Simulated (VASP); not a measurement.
Calculation: PBEsol GGA, VASP's PBE PAW potentials (set 64) (plane waves; VASP).

VASP input:

### INCAR
```
ALGO=Normal
EDIFF=1E-7
ENCUT=520
GGA=PS
ICHARG=11
ISMEAR=0
LASPH=.TRUE.
LCHARG=.FALSE.
LMAXMIX=4
LORBIT=11
LREAL=.FALSE.
LWAVE=.FALSE.
NELM=100
PREC=Accurate
SIGMA=0.05
SYSTEM=AlCr2C
```

KPOINTS:
```
k-points along high-symmetry lines
10
Line-mode
Reciprocal
  0.000000   0.000000   0.000000 ! GAMMA
  0.000000   0.500000   0.000000 ! M

  0.000000   0.500000   0.000000 ! M
 -0.333333   0.666667   0.000000 ! K

 -0.333333   0.666667   0.000000 ! K
  0.000000   0.000000   0.000000 ! GAMMA

  0.000000   0.000000   0.000000 ! GAMMA
  0.000000   0.000000   0.500000 ! A

  0.000000   0.000000   0.500000 ! A
  0.000000   0.500000   0.500000 ! L

  0.000000   0.500000   0.500000 ! L
 -0.333333   0.666667   0.500000 ! H

 -0.333333   0.666667   0.500000 ! H
  0.000000   0.000000   0.500000 ! A

  0.000000   0.500000   0.500000 ! L
  0.000000   0.500000   0.000000 ! M

 -0.333333   0.666667   0.500000 ! H
 -0.333333   0.666667   0.000000 ! K
```

File POSCAR:
```
AlCr2C
1
    1.4061456387    -2.4355160170     0.0000000000
    1.4061456387     2.4355160170     0.0000000000
    0.0000000000     0.0000000000    12.5870838761
Al Cr C
2 4 2
Direct
  0.3333330000   0.6666670000   0.7500000000
  0.6666670000   0.3333330000   0.2500000000
  0.3333330000   0.6666670000   0.0846734703
  0.6666670000   0.3333330000   0.5846734703
  0.6666670000   0.3333330000   0.9153265297
  0.3333330000   0.6666670000   0.4153265297
  0.0000000000   0.0000000000   0.0000000000
  0.0000000000   0.0000000000   0.5000000000
```

POTCAR, in this order: Al Cr_pv C (PBE.64 set). Program: vasp_std. Read from the step before: CHGCAR.

Output of the run:

File OSZICAR:
```
       N       E                     dE             d eps       ncg     rms          rms(c)
DAV:   1     0.714491231639E+03    0.71449E+03   -0.35321E+04  6660   0.191E+03
DAV:   2    -0.131850380803E+02   -0.72768E+03   -0.71050E+03  6675   0.555E+02
DAV:   3    -0.680578824556E+02   -0.54873E+02   -0.53094E+02  9105   0.149E+02
DAV:   4    -0.701267589892E+02   -0.20689E+01   -0.19528E+01  8283   0.244E+01
DAV:   5    -0.702124583208E+02   -0.85699E-01   -0.80342E-01  8784   0.424E+00
DAV:   6    -0.702179537417E+02   -0.54954E-02   -0.54948E-02  9670   0.789E-01
DAV:   7    -0.702182147415E+02   -0.26100E-03   -0.26095E-03  9537   0.137E-01
DAV:   8    -0.702182349875E+02   -0.20246E-04   -0.20244E-04  9778   0.236E-02
DAV:   9    -0.702182364480E+02   -0.14606E-05   -0.14601E-05  7555   0.453E-03
DAV:  10    -0.702182365658E+02   -0.11777E-06   -0.11803E-06  5572   0.117E-03
DAV:  11    -0.702182365749E+02   -0.91131E-08   -0.92027E-08  4712   0.533E-04
   1 F= -.70218237E+02 E0= -.70216205E+02  d E =-.406239E-02
```

OUTCAR:
```
 val. band max:       10.2824124782   @ k =   0.0000   0.3889   0.5000

 cond. band min:      10.3022338332   @ k =   0.0000   0.4444   0.0000



 k-point     1 :       0.0000    0.0000    0.0000
  band No.  band energies     occupation
      1     -33.0665      2.00000
      2     -33.0649      2.00000
      3     -32.8266      2.00000
      4     -32.8266      2.00000
      5     -32.8266      2.00000
      6     -32.8265      2.00000
      7     -32.7840      2.00000
      8     -32.7840      2.00000
      9     -32.7840      2.00000
     10     -32.7840      2.00000
     11     -32.7448      2.00000
     12     -32.7429      2.00000
     13      -3.3320      2.00000
     14      -3.2299      2.00000
     15       0.4985      2.00000
     16       1.2635      2.00000
     17       2.7852      2.00000
     18       3.9388      2.00000
     19       6.1701      2.00000
     20       6.1701      2.00000
     21       6.1723      2.00000
     22       6.1723      2.00000
     23       6.9495      2.00000
     24       7.6743      2.00000
     25       8.7221      2.00000
     26       8.9655      2.00000
     27       9.0901      2.00000
     28       9.0901      2.00000
     29       9.1052      2.00000
     30       9.1052      2.00000
     31       9.9854      2.00000
     32       9.9854      2.00000
     33      10.0156      2.00000
     34      10.0156      2.00000
     35      10.8109      0.00000
     36      10.8138      0.00000
     37      10.8581      0.00000

 k-point     2 :       0.0000    0.0556    0.0000
  band No.  band energies     occupation
      1     -33.0644      2.00000
      2     -33.0628      2.00000
      3     -32.8382      2.00000
      4     -32.8381      2.00000
      5     -32.8300      2.00000
      6     -32.8299      2.00000
      7     -32.7916      2.00000
      8     -32.7915      2.00000
      9     -32.7850      2.00000
     10     -32.7850      2.00000
     11     -32.7434      2.00000
     12     -32.7417      2.00000
...
```

The density is held fixed in this step, so its total energy and stress have no physical meaning. The bands are those of a metal: the "val. band max" and "cond. band min" lines only give the highest filled and lowest empty levels among the k-points on the path, and the space between them is no band gap.

The compound is AlCr2C in the sg194 structure. It was relaxed first, which changed the volume by -5 %. The run is not spin-polarised, so no magnetic state was tried.
